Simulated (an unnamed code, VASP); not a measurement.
## Pt (210) in two plane-wave programs

Aim: how closely do two programs agree when they are given the same cell, functional and k mesh? Of the first pair: The structure shown is the start of the unnamed-code relaxation below; VASP solves that cell, so the two are compared at the walk's first step.

Program: the unnamed code. Level of theory: plane waves, with VASP 6.6.1 beside it; LDA. Results are calculated unless marked as measured.

### Step 1. Set-up

The cell holds 11 atoms: 11 Pt. Cell: a = 3.920 Å, b = 4.801 Å, c = 25.765 Å, α = 90.0°, β = 90.0°, γ = 114.1°. Vacuum lies along c.

### Step 2. The unnamed code: relaxation, LDA

The unnamed code runs on its default PAW (the set named soft_2) files.

The two programs are compared at the cell with which this relaxation starts, whose forces are those of its first step.

input.yaml reads:

```yaml
crystal:
  lattice:
    - [3.92, 0.0, 0.0]
    - [-1.96, 4.38269324, 0.0]
    - [0.0, 0.0, 25.7653864718]
  atoms:
    - { symbol: Pt, position: [0.1, 0.2, 0.3298999613] }
    - { symbol: Pt, position: [0.8, 0.6, 0.363919969] }
    - { symbol: Pt, position: [0.5, 0.0, 0.3979399768] }
    - { symbol: Pt, position: [0.2, 0.4, 0.4319599845] }
    - { symbol: Pt, position: [0.9, 0.8, 0.4659799923] }
    - { symbol: Pt, position: [0.6, 0.2, 0.5] }
    - { symbol: Pt, position: [0.3, 0.6, 0.5340200077] }
    - { symbol: Pt, position: [0.0, 0.0, 0.5680400155] }
    - { symbol: Pt, position: [0.7, 0.4, 0.6020600232] }
    - { symbol: Pt, position: [0.4, 0.8, 0.636080031] }
    - { symbol: Pt, position: [0.1, 0.2, 0.6701000387] }
kpoints:
  mp_grid: { grid: [8, 6, 1] }
hamiltonian:
  xc: lda
scf:
  occupations: { method: fermi_dirac, width: 0.1 }
  convergence: { dr2_threshold: 1.0e-08 }
efield:
  axis: 3
  dipole_correction: true
  ramp_position: 0.97
  ramp_width: 0.06
relax:
  f_tol: 0.015
  max_steps: 90
  constraints: [{ sites: [0, 1, 2] }]
output:
  write_potential: true
  write_density: true
  volumetric_format: npy
```

Run with:

```bash
$ dft run input.yaml --threads 4 --pin off --max-ram 6144MiB --backend cpu --events-out ev --progress --plain --runs-dir out
```

Numbers of over 12 decimals in the logs are rounded to 6 here.

Log:

```text
Warning: crystal.symmetry: narrowed to the stabiliser of the k-point mesh — unitary ops 2 → 1; excluded 1 operation that carries a point of the 8×6×1 mesh (shift [0, 0, 0]) off the mesh (the run samples exactly the mesh kpoints.mp_grid names, as under crystal.symmetry.detect: false, and its converged state has the mesh's symmetry, not the crystal's; ε∞, the Born charges and the force constants of a linear response (`dielectric:` by the response, `phonons.method: dfpt`) are averaged over those of the crystal's operations that the state keeps within a tolerance, where `mesh_tensors`, `unaveraged_element` or `gamma_mean_max_change_ev_ang2` stands beside them; [rest of the remark cut]
Engine: dft, x86_64-unknown-linux-gnu
Pseudopotentials: kind: paw
Pseudopotential: Pt, paw, valence charge 18, recommended cutoff 420 eV (normal), Pt.paw
Functional definition: SPW92
  exchange = slater_x
  correlation = pw_c
Crystal: 11 atoms, lattice volume = 442.653 Å³
Basis set: ecut = 420 eV, 8619 PW (Γ)
Bands: 119, of which v1, the nominal top of the filled ones, is band 99 counted from 1 (98 counted from 0)
Symmetry: 1 space group operations
k-points: 26 of 48 (time reversal used)
Non-local potential: Pt, projectors of the file, l = 0: 3, l = 1: 2, l = 2: 2, l = 3: 1
PAW form: soft (Blöchl's): semilocal exchange-correlation on the pseudo side does not see the compensation charge
PAW frozen core: Pt, regenerated for the run's functional, and the local potential with it (the file was generated under x = pbe(κ = 0.804, μ = 0.219515), c = pbe(β = 0.066725))
PAW one-centre angular grid: Pt, 590 points (default); XC on 64 Gauss nodes
Initial density: superposition of atomic densities (neutral atoms: chi_scale 0, normalization atom), corrected by the library's trained network
Initial wavefunctions: pseudopotential atomic-orbital guess
Functional: x = slater, c = lda
SCF iter   1: F=—  HF=-134689.246943 eV  |F-HF|=—  |Δ(HF+E_count)|=         —  Δρ=1.16e-2  dr2=5.06e0  ethr=1.77e-3  p=0.000 e·Å  D=2.05e-13 V/Å  ΔV_dip=-0.00 eV  dr2_dipole=4.64e-8  V_vac-E_F(+/−)=5.14/5.14 eV  ⟨swp⟩=7.5  Hψ=12999  notcnv=0  defer=117
efield: sawtooth ramp at fractional position 0.9700 (set: `efield.ramp_position`, or a place that a band, a saddle search or an elastic batch's reference lends), width 0.0600; the density the first Hamiltonian is built on has a dipole p = 0.000 e·Å; the dipole correction subtracts the counter field D = 2.05e-13 V/Å, which shifts the + side's vacuum level by -0.00 eV against the − side's; the planar-averaged density in the ramp window peaks in size at 7.8e-6 e/Å³
preconditioner: auto → LDOS  [metal: Δε(μ)=0.011 eV  Ē_g=7.146 eV  σ=0.100 eV  W_gap=0.03  n_scr=100 (ndim 8)  ℏωp=18.5 eV  f_vac=0.563  D(μ)=19.55/eV (n_scr^D=164)  β→1.0]
SCF iter   2: F=—  HF=-134689.131537 eV  |F-HF|=—  |Δ(HF+E_count)|=   1.15e-1  Δρ=4.92e-3  dr2=2.54e-1  ethr=1.77e-3  p=0.000 e·Å  D=3.21e-6 V/Å  ΔV_dip=-0.00 eV  dr2_dipole=1.25e-8  V_vac-E_F(+/−)=5.50/5.50 eV  ⟨swp⟩=1.7  Hψ=3611  notcnv=0  defer=180
SCF iter   3: F=—  HF=-134689.122252 eV  |F-HF|=—  |Δ(HF+E_count)|=   9.28e-3  Δρ=2.24e-3  dr2=1.07e-1  ethr=1.28e-4  p=-0.000 e·Å  D=-1.95e-5 V/Å  ΔV_dip=0.00 eV  dr2_dipole=9.84e-9  V_vac-E_F(+/−)=5.51/5.51 eV  ⟨swp⟩=2.0  Hψ=4364  notcnv=0  defer=185
SCF iter   4: F=—  HF=-134689.113503 eV  |F-HF|=—  |Δ(HF+E_count)|=   8.75e-3  Δρ=5.43e-4  dr2=1.91e-3  ethr=5.40e-5  p=0.000 e·Å  D=5.87e-6 V/Å  ΔV_dip=-0.00 eV  dr2_dipole=1.05e-10  V_vac-E_F(+/−)=5.56/5.56 eV  ⟨swp⟩=2.0  Hψ=4087  notcnv=0  defer=185
SCF iter   5: F=—  HF=-134689.113246 eV  |F-HF|=—  |Δ(HF+E_count)|=   2.57e-4  Δρ=2.10e-4  dr2=5.48e-4  ethr=9.63e-7  p=-0.000 e·Å  D=-3.47e-6 V/Å  ΔV_dip=0.00 eV  dr2_dipole=1.95e-11  V_vac-E_F(+/−)=5.57/5.57 eV  ⟨swp⟩=3.1  Hψ=5595  notcnv=0  defer=185
SCF iter   6: F=—  HF=-134689.113238 eV  |F-HF|=—  |Δ(HF+E_count)|=   7.56e-6  Δρ=1.11e-4  dr2=1.37e-4  ethr=2.77e-7  p=-0.000 e·Å  D=-7.26e-7 V/Å  ΔV_dip=0.00 eV  dr2_dipole=9.17e-10  V_vac-E_F(+/−)=5.57/5.57 eV  ⟨swp⟩=1.1  Hψ=3024  notcnv=0  defer=185
SCF iter   7: F=—  HF=-134689.113241 eV  |F-HF|=—  |Δ(HF+E_count)|=   2.63e-6  Δρ=4.88e-5  dr2=2.15e-5  ethr=6.92e-8  p=0.000 e·Å  D=1.77e-7 V/Å  ΔV_dip=-0.00 eV  dr2_dipole=2.24e-10  V_vac-E_F(+/−)=5.57/5.57 eV  ⟨swp⟩=2.1  Hψ=3906  notcnv=0  defer=185
SCF iter   8: F=—  HF=-134689.113244 eV  |F-HF|=—  |Δ(HF+E_count)|=   3.13e-6  Δρ=1.29e-5  dr2=1.50e-6  ethr=1.08e-8  p=0.000 e·Å  D=1.34e-7 V/Å  ΔV_dip=-0.00 eV  dr2_dipole=4.18e-13  V_vac-E_F(+/−)=5.57/5.57 eV  ⟨swp⟩=2.2  Hψ=4226  notcnv=0  defer=185
[...]
SCF converged after 9 iterations
Free energy (F): -134689.455593 eV
Harris-Foulkes:  -134689.455593 eV  (|F-HF|=2.62e-9)
Internal energy: -134688.844562 eV  (E = F + TS)
E sigma→0 (E₀):  -134689.150077 eV
Entropy (-TS):   -0.611031 eV (-55.548 meV/atom)
Fermi energy:    5.119081 eV
Dipole field:    D = -0.004016 V/Å  (p = -0.009824 e·Å, saw-weighted, corrected)
Work function:   Φ+ = 5.6167 eV   Φ− = 5.5133 eV
Levels:          The Fermi level and band energies are counted from a zero that moves with the ramp; work functions are not
--- Per-component energies (eV) ---
  E_band       = -4991.736342
  E_kinetic    = 7018.222271
  E_local      = -372042.027502  (includes V_loc(G=0)·N_el)
  E_nonlocal   = 2280.512047
  E_hartree    = 182159.818744
  E_xc         = -2857.603792
  E_vxc        = -3321.386255  (∫ρ·V_xc dr)
  E_paw        = -100955.922468  (= ΣΔE_a)
  E_vpaw       = -3246.628149  (= ΣTr[D̂ρ^β])
  E_aug_tail   = 0.001873  (compensation charges beyond the density's cutoff)
  E_efield     = 0.000020  (sawtooth field / dipole correction)
  E_vefield    = -0.057880  (∫n·V_field dr)
  E_ewald      = 149703.051680
  E_core_change = 5.102564  (= ΣΔE_core)
  E_smearing   = -0.611031  (= −TS)
  E_closure    = -0.000000  (closes the sum)
  Σ components = -134689.455593   (vs F -134689.455593, Δ=0.00e0)
--- Forces (eV/Å), atoms counted from 1 ---
  atom   1  Pt     0.00275765     0.12977059     1.80475185
  atom   2  Pt    -0.00329875    -0.07605934    -0.50920986
  atom   3  Pt     0.00064346    -0.04808858    -1.29410116
  atom   4  Pt    -0.00013270    -0.00258878     0.00072230
  atom   5  Pt    -0.00024464    -0.00212406     0.00717565
  atom   6  Pt     0.00016466     0.00096728    -0.00868164
  atom   7  Pt     0.00012833    -0.00064535    -0.00343877
  atom   8  Pt     0.00043815     0.00063908     0.00185026
  atom   9  Pt    -0.00028549     0.00077449     0.00865902
  atom  10  Pt    -0.00029193     0.00416684     0.00295655
  atom  11  Pt     0.00011981    -0.00681328    -0.01058186
  max |Σ_I F_I| component: 1.02e-4 eV/Å
--- Band table (eV; the first three rows and the last of 26) ---
  k-point 0: bands = [... 95 lower, 4.9772, 5.0427, 5.0459, 5.1078, 5.2918, 5.3615, 5.5384, 5.6957, ... 16 higher]
  k-point 1: bands = [... 95 lower, 4.7648, 4.8101, 4.9113, 5.2049, 5.3862, 5.3996, 5.5069, 5.7213, ... 16 higher]
  k-point 2: bands = [... 95 lower, 4.7802, 4.8713, 4.9623, 5.0449, 5.0576, 5.3361, 5.4659, 5.6838, ... 16 higher]
  k-point 25: bands = [... 95 lower, 4.6792, 4.9254, 4.9930, 5.1008, 5.1169, 5.2728, 5.4995, 5.6055, ... 16 higher]
--- Relaxed structure (5 steps of the walk, 5 accepted, 0 SCFs on fresh bases) ---
  F+E_penalty+E_count = -134689.45559256 eV   max|allowed force component| = 1.058e-2 eV/Å
  atoms:
    - { symbol: Pt, position: [0.100000, 0.200000, 0.329900] }
    - { symbol: Pt, position: [0.8, 0.600000, 0.363919969] }
    - { symbol: Pt, position: [0.5, 0.0, 0.3979399768] }
    - { symbol: Pt, position: [0.202523, 0.404762, 0.430004] }
    - { symbol: Pt, position: [0.906467, 0.813162, 0.464372] }
    - { symbol: Pt, position: [0.609268, 0.218655, 0.498259] }
    - { symbol: Pt, position: [0.306132, 0.611843, 0.530731] }
    - { symbol: Pt, position: [0.00837891, 0.017103, 0.562312] }
    - { symbol: Pt, position: [0.721468, 0.443221, 0.601675] }
    - { symbol: Pt, position: [0.415763, 0.831597, 0.632544] }
    - { symbol: Pt, position: [0.109522, 0.219611, 0.657244] }
```

Elapsed: 1.9 min, on 4 threads of Intel Xeon Platinum 8488C (Sapphire Rapids), shared host; peak memory 1.8 GiB.

The column dr2 measures how far the density is from self-consistency, as an energy; F and HF (Harris–Foulkes) agree once it is small.

(Part 1 of 2 ends here.)

[Lines on the potential files, build, host, timing and source positions are cut from VASP's logs without a mark.]

[Logs are printed without paths, hosts, clocks, repeated set-up lines and the standing remarks that a program may print on its own settings, such as how far it seeks lower states.]

[Hosts, paths, dates, database ids (printed as entryN), source tags and the programs' standing remarks are cut or masked in the printed files.]

[VASP runs that did not converge can be left out without a line of their own.]
